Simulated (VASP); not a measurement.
Calculation: PBE GGA, VASP's PBE PAW potentials (set 64) (plane waves; VASP).

VASP ran on this input.

File KPOINTS:
```
Automatic
0
Gamma
 8 8 8
0 0 0
```

**INCAR**
```
ALGO  =  Normal
EDIFF  =  1E-7
ENCUT  =  480
GGA  =  PE
ISIF  =  2
ISMEAR  =  0
LASPH  =  T
LCHARG  =  F
LMAXMIX  =  6
LREAL  =  F
LWAVE  =  F
NELM  =  100
PREC  =  Accurate
SIGMA  =  0.05
SYSTEM  =  EuS
```

File POSCAR:
```
EuS
1
    0.0000000000     2.8497897295     2.8497897295
    2.8497897295     0.0000000000     2.8497897295
    2.8497897295     2.8497897295     0.0000000000
Eu S
1 1
Direct
  0.0000000000   0.0000000000   0.0000000000
  0.5000000000   0.5000000000   0.5000000000
```

POTCAR, in this order: Eu_2 S (PBE.64 set). Program: vasp_std.

The resulting files:

File OUTCAR:
```
 ion  position               nearest neighbor table
   1  0.000  0.000  0.000-   2 2.85   2 2.85   2 2.85   2 2.85   2 2.85   2 2.85
   2  0.500  0.500  0.500-   1 2.85   1 2.85   1 2.85   1 2.85   1 2.85   1 2.85
  LATTYP: Found a face centered cubic cell.
 ALAT       =     5.6995794590
 Subroutine PRICEL returns:
 Original cell was already a primitive cell.
 Subroutine GETGRP returns: Found 48 space group operations
The static configuration has the point symmetry O_h .
The dynamic configuration has the point symmetry O_h .
 Subroutine INISYM returns: Found 48 space group operations
 Subroutine IBZKPT returns following result:
 Found     29 irreducible k-points:

 Following reciprocal coordinates:
            Coordinates               Weight
  0.000000  0.000000  0.000000      1.000000
  0.125000  0.000000  0.000000      8.000000
  0.250000  0.000000  0.000000      8.000000
  0.375000  0.000000  0.000000      8.000000
  0.500000  0.000000  0.000000      4.000000
  0.125000  0.125000  0.000000      6.000000
  0.250000  0.125000  0.000000     24.000000
  0.375000  0.125000  0.000000     24.000000
  0.500000  0.125000  0.000000     24.000000
...
```

**OSZICAR**
```
       N       E                     dE             d eps       ncg     rms          rms(c)
DAV:   1     0.713807998068E+02    0.71381E+02   -0.56903E+03   657   0.107E+03
DAV:   2    -0.422533145434E+01   -0.75606E+02   -0.71560E+02   927   0.295E+02
DAV:   3    -0.106844045906E+02   -0.64591E+01   -0.58990E+01  1037   0.675E+01
DAV:   4    -0.108044933609E+02   -0.12009E+00   -0.11989E+00  1028   0.792E+00
DAV:   5    -0.108057639128E+02   -0.12706E-02   -0.12701E-02  1009   0.719E-01    0.169E+01
DAV:   6    -0.105372730079E+02    0.26849E+00   -0.79831E-01  1036   0.572E+00    0.115E+01
DAV:   7    -0.105560545948E+02   -0.18782E-01   -0.20202E-01  1089   0.311E+00    0.277E+00
DAV:   8    -0.105542090080E+02    0.18456E-02   -0.33180E-02  1036   0.128E+00    0.121E-01
DAV:   9    -0.105545020369E+02   -0.29303E-03   -0.84458E-04   816   0.258E-01    0.101E-01
DAV:  10    -0.105547750834E+02   -0.27305E-03   -0.41479E-04   794   0.152E-01    0.681E-02
DAV:  11    -0.105547694411E+02    0.56422E-05   -0.52174E-05  1065   0.618E-02    0.173E-02
DAV:  12    -0.105547700419E+02   -0.60077E-06   -0.25959E-06   835   0.136E-02    0.155E-02
DAV:  13    -0.105547703288E+02   -0.28686E-06   -0.31930E-07   865   0.558E-03    0.335E-03
DAV:  14    -0.105547703490E+02   -0.20214E-07   -0.96403E-08   685   0.269E-03
   1 F= -.10554770E+02 E0= -.10554770E+02  d E =-.434599E-14
```

OUTCAR:
```
------------------------ aborting loop because EDIFF is reached ----------------------------------------
  FORCE on cell =-STRESS in cart. coord.  units (eV):
  Direction    XX          YY          ZZ          XY          YZ          ZX
  --------------------------------------------------------------------------------------
  Total        1.8589679      1.8589679      1.8589679      0.0000000      0.0000000      0.0000000
  in kB       64.3448852     64.3448852     64.3448852      0.0000000      0.0000000      0.0000000
  external PRESSURE =      64.3448852 kB  Pullay stress =       0.0000000 kB
  volume of cell :       46.29
      direct lattice vectors                 reciprocal lattice vectors
     0.000000000  2.849789729  2.849789729    -0.175451541  0.175451541  0.175451541
     2.849789729  0.000000000  2.849789729     0.175451541 -0.175451541  0.175451541
     2.849789729  2.849789729  0.000000000     0.175451541  0.175451541 -0.175451541
  FREE ENERGIE OF THE ION-ELECTRON SYSTEM (eV)
  ---------------------------------------------------
  free  energy   TOTEN  =       -10.5547703490 eV

  energy  without entropy=      -10.5547703490  energy(sigma->0) =      -10.55477035
```
(Selected blocks of OUTCAR.)

The 4f electrons are frozen in the core of the lanthanide potential, so 4f levels, which can set the real gap, and their magnetism are missing.

The compound is EuS in the rock salt structure. This cell was strained or had an atom moved on purpose.
